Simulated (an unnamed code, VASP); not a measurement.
# Cross-check of TiAu (Ti-Au-Au-Ti stack, (100) layers) between VASP and the unnamed code, part 3 of 3

Aim: how closely do two programs agree when they are given the same cell, functional and k mesh? The cell is taken from a series of runs on this material, whose earlier steps may have relaxed, scaled, displaced or heated it; both programs get it as it stands.

VASP 6.6.1 and the unnamed code.

So far: The structure; the unnamed code: zone-centre phonons, PBEsol; VASP: zone-centre phonons, PBEsol.

## 3. VASP: zone-centre phonons, PBEsol (continued)

Level of this step: PBEsol; plane waves and PAW (Ti_sv, Au) (VASP).

Numbers of over 12 decimals in the logs are rounded to 6 here.

From OUTCAR (step 3):

```text
ion  position               nearest neighbor table
   1  0.000  0.000  0.151-   3 2.79   3 2.79   3 2.79   3 2.79
   2  0.500  0.500  0.324-   4 2.79   4 2.79   4 2.79   4 2.79
   3  0.500  0.500  0.206-   1 2.79   1 2.79   1 2.79   1 2.79   4 3.00   4 3.00   4 3.00   4 3.00

  LATTYP: Found a simple tetragonal cell.
 ALAT       =     2.7569083539
 C/A-ratio  =    13.0726145113

 Subroutine GETGRP returns: Found 16 space group operations
 (whereof  8 operations were pure point group operations)

The static configuration has the point symmetry C_4v.
 The point group associated with its full space group is D_4h.

 Found     10 irreducible k-points:

   k-points           NKPTS =     10   k-points in BZ     NKDIM =     10   number of bands    NBANDS=     29

   dimension x,y,z NGX =    20 NGY =   20 NGZ =  270
   dimension x,y,z NGXF=    40 NGYF=   40 NGZF=  540

   ENCUT  =  500.0 eV  36.75 Ry    6.06 a.u.   5.03  5.03 65.71*2*pi/ulx,y,z

   NELECT =      46.0000    total number of electrons

 k-points in reciprocal lattice and weights: Automatic mesh
   0.00000000  0.00000000  0.00000000       0.028
   0.16666667  0.00000000  0.00000000       0.111
   0.33333333  0.00000000  0.00000000       0.111
   0.50000000  0.00000000  0.00000000       0.056
   0.16666667  0.16666667  0.00000000       0.111
   0.33333333  0.16666667  0.00000000       0.222
   0.50000000  0.16666667  0.00000000       0.111
   0.33333333  0.33333333  0.00000000       0.111
   0.50000000  0.33333333  0.00000000       0.111
   0.50000000  0.50000000  0.00000000       0.028

 average (electrostatic) potential at core
       1 -81.6689       2 -81.6689       3 -74.8768       4 -74.8768

  Total        0.8233829      0.8233829     -0.9281193      0.0000000      0.0000000     -0.0000000
  in kB        4.8159610      4.8159610     -5.4285636      0.0000000      0.0000000     -0.0000000
  external PRESSURE =       1.4011195 kB  Pullay stress =       0.0000000 kB

  energy-cutoff  :      500.00
  volume of cell :      273.92
      direct lattice vectors                 reciprocal lattice vectors
     2.756908354  0.000000000  0.000000000     0.362725151  0.000000000  0.000000000
     0.000000000  2.756908354  0.000000000     0.000000000  0.362725151  0.000000000
     0.000000000  0.000000000 36.040000154     0.000000000  0.000000000  0.027746948

 POSITION                                       TOTAL-FORCE (eV/Angst)
 -----------------------------------------------------------------------------------
      0.00000      0.00000      5.42907        -0.000000     -0.000000      0.132977
      1.37845      1.37845     11.69093         0.000000      0.000000     -0.132977
      1.37845      1.37845      7.42186        -0.000000     -0.000000      0.023074
      0.00000      0.00000      9.69814        -0.000000      0.000000     -0.023074
 -----------------------------------------------------------------------------------
    total drift:                               -0.000000     -0.000000     -0.000191

 Eigenvectors and eigenvalues of the dynamical matrix
 ----------------------------------------------------

   1 f  =    5.865338 THz    36.853007 2PiTHz  195.646624 cm-1    24.257079 meV
             X         Y         Z           dx          dy          dz
      0.000000  0.000000  5.429070    -0.000000   -0.000000    0.634333
      1.378454  1.378454 11.690930    -0.000000    0.000000    0.634333
      1.378454  1.378454  7.421864    -0.000000   -0.000000   -0.312446
      0.000000  0.000000  9.698136     0.000000   -0.000000   -0.312446

   2 f  =    5.830087 THz    36.631516 2PiTHz  194.470767 cm-1    24.111291 meV
             X         Y         Z           dx          dy          dz
      0.000000  0.000000  5.429070     0.000000   -0.000000    0.610717
      1.378454  1.378454 11.690930    -0.000000    0.000000   -0.610717
      1.378454  1.378454  7.421864     0.000000   -0.000000   -0.356406
      0.000000  0.000000  9.698136     0.000000   -0.000000    0.356406

   3 f  =    4.041294 THz    25.392200 2PiTHz  134.803063 cm-1    16.713442 meV
             X         Y         Z           dx          dy          dz
      0.000000  0.000000  5.429070     0.541463   -0.306895    0.000000
      1.378454  1.378454 11.690930    -0.541463    0.306895   -0.000000
      1.378454  1.378454  7.421864    -0.291972    0.165486    0.000000
      0.000000  0.000000  9.698136     0.291972   -0.165486   -0.000000

   4 f  =    4.041294 THz    25.392200 2PiTHz  134.803063 cm-1    16.713442 meV
             X         Y         Z           dx          dy          dz
      0.000000  0.000000  5.429070     0.306895    0.541463    0.000000
      1.378454  1.378454 11.690930    -0.306895   -0.541463    0.000000
      1.378454  1.378454  7.421864    -0.165486   -0.291972    0.000000
      0.000000  0.000000  9.698136     0.165486    0.291972   -0.000000

   5 f  =    3.909333 THz    24.563061 2PiTHz  130.401300 cm-1    16.167693 meV
             X         Y         Z           dx          dy          dz
      0.000000  0.000000  5.429070     0.533565   -0.344092   -0.000000
      1.378454  1.378454 11.690930     0.533565   -0.344092    0.000000
      1.378454  1.378454  7.421864    -0.261618    0.168715   -0.000000
      0.000000  0.000000  9.698136    -0.261618    0.168715    0.000000

   6 f  =    3.909333 THz    24.563061 2PiTHz  130.401300 cm-1    16.167693 meV
             X         Y         Z           dx          dy          dz
      0.000000  0.000000  5.429070    -0.344092   -0.533565    0.000000
      1.378454  1.378454 11.690930    -0.344092   -0.533565    0.000000
      1.378454  1.378454  7.421864     0.168715    0.261618    0.000000
      0.000000  0.000000  9.698136     0.168715    0.261618   -0.000000

   7 f  =    2.515125 THz    15.802994 2PiTHz   83.895526 cm-1    10.401715 meV
             X         Y         Z           dx          dy          dz
      0.000000  0.000000  5.429070    -0.000000    0.000000    0.356406
      1.378454  1.378454 11.690930     0.000000   -0.000000   -0.356406
      1.378454  1.378454  7.421864    -0.000000    0.000000    0.610717
      0.000000  0.000000  9.698136     0.000000   -0.000000   -0.610717

   8 f  =    1.214945 THz     7.633728 2PiTHz   40.526219 cm-1     5.024609 meV
             X         Y         Z           dx          dy          dz
      0.000000  0.000000  5.429070    -0.335006    0.020098    0.000000
      1.378454  1.378454 11.690930     0.335006   -0.020098    0.000000
      1.378454  1.378454  7.421864    -0.621271    0.037272    0.000000
      0.000000  0.000000  9.698136     0.621271   -0.037272    0.000000

   9 f  =    1.214945 THz     7.633728 2PiTHz   40.526219 cm-1     5.024609 meV
             X         Y         Z           dx          dy          dz
      0.000000  0.000000  5.429070    -0.020098   -0.335006    0.000000
      1.378454  1.378454 11.690930     0.020098    0.335006    0.000000
      1.378454  1.378454  7.421864    -0.037272   -0.621271   -0.000000
      0.000000  0.000000  9.698136     0.037272    0.621271   -0.000000

  10 f/i=    0.002271 THz     0.014271 2PiTHz    0.075760 cm-1     0.009393 meV
             X         Y         Z           dx          dy          dz
      0.000000  0.000000  5.429070    -0.000000    0.000000   -0.312446
      1.378454  1.378454 11.690930    -0.000000    0.000000   -0.312446
      1.378454  1.378454  7.421864    -0.000000    0.000000   -0.634333
      0.000000  0.000000  9.698136    -0.000000    0.000000   -0.634333

  11 f/i=    0.008560 THz     0.053782 2PiTHz    0.285518 cm-1     0.035400 meV
             X         Y         Z           dx          dy          dz
      0.000000  0.000000  5.429070     0.300721   -0.080472   -0.000000
      1.378454  1.378454 11.690930     0.300721   -0.080472   -0.000000
      1.378454  1.378454  7.421864     0.613315   -0.164121   -0.000000
      0.000000  0.000000  9.698136     0.613315   -0.164121   -0.000000

  12 f/i=    0.008560 THz     0.053782 2PiTHz    0.285518 cm-1     0.035400 meV
             X         Y         Z           dx          dy          dz
      0.000000  0.000000  5.429070    -0.080472   -0.300721    0.000000
      1.378454  1.378454 11.690930    -0.080472   -0.300721    0.000000
      1.378454  1.378454  7.421864    -0.164121   -0.613315    0.000000
      0.000000  0.000000  9.698136    -0.164121   -0.613315    0.000000

 ELASTIC MODULI CONTR FROM IONIC RELAXATION (kBar)
 Direction    XX          YY          ZZ          XY          YZ          ZX
 --------------------------------------------------------------------------------
 XX        -217.4962   -217.4962   -284.2820      0.0000     -0.0000      0.0000
 YY        -217.4962   -217.4962   -284.2820      0.0000     -0.0000      0.0000
 ZZ        -284.2820   -284.2820   -371.7436      0.0000     -0.0000      0.0000
 XY           0.0000      0.0000      0.0000      0.0000      0.0000      0.0000
 YZ          -0.0000     -0.0000     -0.0000      0.0000   -212.9613     -0.0000
 ZX           0.0000      0.0000      0.0000      0.0000     -0.0000   -157.7509
 --------------------------------------------------------------------------------
```

## 4. Side by side

Known differences besides the potentials themselves: the unnamed code cuts the interaction across the vacuum, VASP repeats the sheet without a dipole correction; VASP's run holds the zone centre alone; the data sets hold 62 valence electrons in the unnamed code (on its PAW soft_1 files) and 46 in VASP; the cutoff is 420 eV in the unnamed code and 500 eV in VASP; the unnamed code makes its cores anew for this functional, VASP keeps those of its PBE data sets. Total energies have different zeros and are not compared.

Both answers:

| quantity | unnamed code | VASP | difference |
| --- | --- | --- | --- |
| optical mode 1 to 2 (cm⁻¹) | 41.2 | 40.5 | +0.7 |
| optical mode 3 (cm⁻¹) | 83.9 | 83.9 | -0.01 % |
| optical mode 4 to 5 (cm⁻¹) | 130.0 | 130.4 | -0.28 % |
| optical mode 6 to 7 (cm⁻¹) | 134.1 | 134.8 | -0.55 % |
| optical mode 8 (cm⁻¹) | 194.1 | 194.5 | -0.17 % |
| optical mode 9 (cm⁻¹) | 194.8 | 195.6 | -0.43 % |

Modes are paired by rising frequency, not by their patterns, so a pair may set unlike modes beside each other; they are those without the splitting of longitudinal modes. Where the cell holds vacuum, a pressure given here is an average over it and none of the material.

## 5. Results

- r.m.s. difference of the optical zone-centre modes, each program's sorted by frequency (zone-centre phonons, PBEsol): 0.60 cm⁻¹
- difference in optical mode 6 to 7 (zone-centre phonons, PBEsol): -0.6 %

The r.m.s. difference of the optical zone-centre modes, each program's sorted by frequency is 0.60 cm⁻¹ (zone-centre phonons, PBEsol). The data sets hold unlike numbers of valence electrons (62 in the unnamed code and 46 in VASP), so part of the differences may come from the potentials. Among the rows given in per cent, the largest difference of the zone-centre phonons, PBEsol pair is in optical mode 6 to 7, -0.6 %. Such differences can come from data sets, numerical settings and the points named under the comparisons, not from the functional's error against experiment.

Run times and hardware (PBEsol, TiAu, 4 atoms, k-mesh 6×6×1), on shared hosts:

| program | run | cutoff | q-mesh | hardware | wall time |
| --- | --- | --- | --- | --- | --- |
| VASP | DFPT phonons | 500 eV | – | 1 MPI rank of AMD EPYC 7R43 (Zen 3) | not given |
| unnamed code | DFPT phonons and electron-phonon coupling | 420 eV | 2×2×1 | 4 threads of Arm Neoverse V1 | 4.1 min |

[Lines on the potential files, build, host, timing and source positions are cut from VASP's logs without a mark.]

[Logs are printed without paths, hosts, clocks, repeated set-up lines and the standing remarks that a program may print on its own settings, such as how far it seeks lower states.]

[Hosts, paths, dates, database ids (printed as entryN), source tags and the programs' standing remarks are cut or masked in the printed files.]

[VASP runs that did not converge can be left out without a line of their own.]
